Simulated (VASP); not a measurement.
These are PBEsol GGA, VASP's PBE PAW potentials (set 64) (plane waves; VASP 6.6.1) values and carry that method's errors.

A VASP calculation is set up with these files.

**INCAR**
```
SYSTEM=GaN
PREC=Accurate; ENCUT=620; LREAL=.FALSE.
LASPH=.TRUE.
EDIFF=1E-6; NELM=100; ALGO=Normal
LMAXMIX=4
ISMEAR=0; SIGMA=0.05
GGA=PS
IBRION=2; NSW=40; ISIF=3
EDIFFG=-0.02; PSTRESS=200
LWAVE=.FALSE.; LCHARG=.FALSE.
```

**KPOINTS**
```
Automatic mesh
0
Gamma
8 8 5
0 0 0
```

**POSCAR**
```
GaN
1
    1.5448430639    -2.6757466378     0.0000000000
    1.5448430639     2.6757466378    -0.0000000000
    0.0000000000     0.0000000000     5.0336297845
Ga N
2 2
Direct
  0.6666670000   0.3333330000   0.5002218101
  0.3333330000   0.6666670000   0.0002218101
  0.6666670000   0.3333330000   0.8767781899
  0.3333330000   0.6666670000   0.3767781899
```

POTCAR, in this order: Ga_d N (PBE.64 set). Program: vasp_std.

What VASP printed:

OUTCAR:
```
 ion  position               nearest neighbor table
   1  0.667  0.333  0.500-   4 1.89   4 1.89   4 1.89   3 1.90
   2  0.333  0.667  0.000-   3 1.89   3 1.89   3 1.89   4 1.90
   3  0.667  0.333  0.877-   2 1.89   2 1.89   2 1.89   1 1.90
   4  0.333  0.667  0.377-   1 1.89   1 1.89   1 1.89   2 1.90
  LATTYP: Found a hexagonal cell.
 ALAT       =     3.0896860944
 C/A-ratio  =     1.6291719064
 Subroutine PRICEL returns:
 Original cell was already a primitive cell.
 Subroutine GETGRP returns: Found 12 space group operations
The static configuration has the point symmetry C_3v.
 The point group associated with its full space group is C_6v.
The dynamic configuration has the point symmetry C_3v.
 Subroutine INISYM returns: Found 12 space group operations
 Subroutine IBZKPT returns following result:
 Found     30 irreducible k-points:

 Following reciprocal coordinates:
            Coordinates               Weight
  0.000000  0.000000  0.000000      1.000000
  0.125000  0.000000  0.000000      6.000000
  0.250000  0.000000  0.000000      6.000000
  0.375000  0.000000  0.000000      6.000000
  0.500000  0.000000  0.000000      3.000000
  0.125000  0.125000  0.000000      6.000000
  0.250000  0.125000  0.000000     12.000000
  0.375000  0.125000  0.000000     12.000000
  0.250000  0.250000  0.000000      6.000000
  0.375000  0.250000  0.000000      6.000000
  0.000000  0.000000  0.200000      2.000000
  0.125000  0.000000  0.200000     12.000000
  0.250000  0.000000  0.200000     12.000000
  0.375000  0.000000  0.200000     12.000000
  0.500000  0.000000  0.200000      6.000000
  0.125000  0.125000  0.200000     12.000000
  0.250000  0.125000  0.200000     24.000000
  0.375000  0.125000  0.200000     24.000000
  0.250000  0.250000  0.200000     12.000000
  0.375000  0.250000  0.200000     12.000000
  0.000000  0.000000  0.400000      2.000000
  0.125000  0.000000  0.400000     12.000000
  0.250000  0.000000  0.400000     12.000000
  0.375000  0.000000  0.400000     12.000000
  0.500000  0.000000  0.400000      6.000000
  0.125000  0.125000  0.400000     12.000000
  0.250000  0.125000  0.400000     24.000000
  0.375000  0.125000  0.400000     24.000000
  0.250000  0.250000  0.400000     12.000000
  0.375000  0.250000  0.400000     12.000000
   k-points           NKPTS =     30   k-points in BZ     NKDIM =     30   number of bands    NBANDS=     22
   number of dos      NEDOS =    301   number of ions     NIONS =      4
   total plane-waves  NPLWV =  32928
   dimension x,y,z NGX =    28 NGY =   28 NGZ =   42
   dimension x,y,z NGXF=    56 NGYF=   56 NGZF=   84
   ions per type =               2   2
   PREC   = accura    normal or accurate (medium, high low for compatibility)
   ISTART =      0    job   : 0-new  1-cont  2-samecut
   ICHARG =      2    charge: 1-file 2-atom 10-const
   ISPIN  =      1    spin polarized calculation?
   LNONCOLLINEAR =      F non collinear calculations
   LSORBIT =      F    spin-orbit coupling
   INIWAV =      1    electr: 0-lowe 1-rand  2-diag
   ENCUT  =  620.0 eV  45.57 Ry    6.75 a.u.   6.27  6.27 10.22*2*pi/ulx,y,z
   NELM   =    100;   NELMIN=  2; NELMDL= -5     # of ELM steps
   EDIFF  = 0.1E-05   stopping-criterion for ELM
   LREAL  =      F    real-space projection
   NLSPLINE    = F    spline interpolate recip. space projectors
   LMAXMIX     =    4 max onsite mixed and CHGCAR
   VOSKOWN=      0    Vosko Wilk Nusair interpolation
   EDIFFG = -.2E-01   stopping-criterion for IOM
   NSW    =     40    number of steps for IOM
   NBLOCK =      1;   KBLOCK =     40    inner block; outer block
   IBRION =      2    ionic relax: 0-MD 1-quasi-New 2-CG
   NFREE  =      1    steps in history (QN), initial steepest desc. (CG)
...
```

**OSZICAR**
```
       N       E                     dE             d eps       ncg     rms          rms(c)
DAV:   1     0.295849224431E+03    0.29585E+03   -0.20735E+04  1406   0.352E+03
DAV:   2     0.966999984650E+01   -0.28618E+03   -0.27686E+03  1416   0.577E+02
DAV:   3    -0.282963702385E+02   -0.37966E+02   -0.37443E+02  1524   0.168E+02
DAV:   4    -0.300101506034E+02   -0.17138E+01   -0.17093E+01  1784   0.372E+01
DAV:   5    -0.300404002495E+02   -0.30250E-01   -0.30228E-01  1540   0.470E+00    0.107E+01
DAV:   6    -0.260122547268E+02    0.40281E+01   -0.13255E+01  2446   0.631E+01    0.309E+00
DAV:   7    -0.261006663379E+02   -0.88412E-01   -0.20332E+00  1446   0.125E+01    0.273E+00
DAV:   8    -0.260788353016E+02    0.21831E-01   -0.35524E-01  2098   0.108E+01    0.968E-01
DAV:   9    -0.260491954153E+02    0.29640E-01   -0.14007E-01  2396   0.716E+00    0.257E-01
DAV:  10    -0.260501637779E+02   -0.96836E-03   -0.79789E-03  1524   0.990E-01    0.825E-02
DAV:  11    -0.260501185744E+02    0.45203E-04   -0.74489E-04  2094   0.635E-01    0.814E-03
DAV:  12    -0.260501271786E+02   -0.86042E-05   -0.94044E-05  1582   0.113E-01    0.866E-03
DAV:  13    -0.260501269267E+02    0.25192E-06   -0.76108E-06  1860   0.287E-02
   1 F= -.20855432E+02 E0= -.20855432E+02  d E =-.208554E+02
```

File OUTCAR:
```
------------------------ aborting loop because EDIFF is reached ----------------------------------------
  FORCE on cell =-STRESS in cart. coord.  units (eV):
  Direction    XX          YY          ZZ          XY          YZ          ZX
  --------------------------------------------------------------------------------------
  Total        5.1528129      5.1528127      5.1682092      0.0000000     -0.0000000      0.0000000
  in kB      198.3875128    198.3875071    198.9802851      0.0000000     -0.0000000      0.0000000
  external PRESSURE =      -1.4148983 kB  Pullay stress =     200.0000000 kB
  volume of cell :       41.61
      direct lattice vectors                 reciprocal lattice vectors
     1.544843064 -2.675746638  0.000000000     0.323657472 -0.186863731  0.000000000
     1.544843064  2.675746638  0.000000000     0.323657472  0.186863731  0.000000000
     0.000000000  0.000000000  5.033629785     0.000000000  0.000000000  0.198663796
  FREE ENERGIE OF THE ION-ELECTRON SYSTEM (eV)
  ---------------------------------------------------
  free  energy   TOTEN  =       -26.0501269267 eV

  energy  without entropy=      -26.0501269267  energy(sigma->0) =      -26.05012693
  enthalpy is  TOTEN    =       -20.8554321451 eV   P V=        5.1946947816

 reached required accuracy - stopping structural energy minimisation
```
(Selected blocks of OUTCAR.)

The compound is GaN in the wurtzite structure. It was relaxed first under an external pressure of 20 GPa.
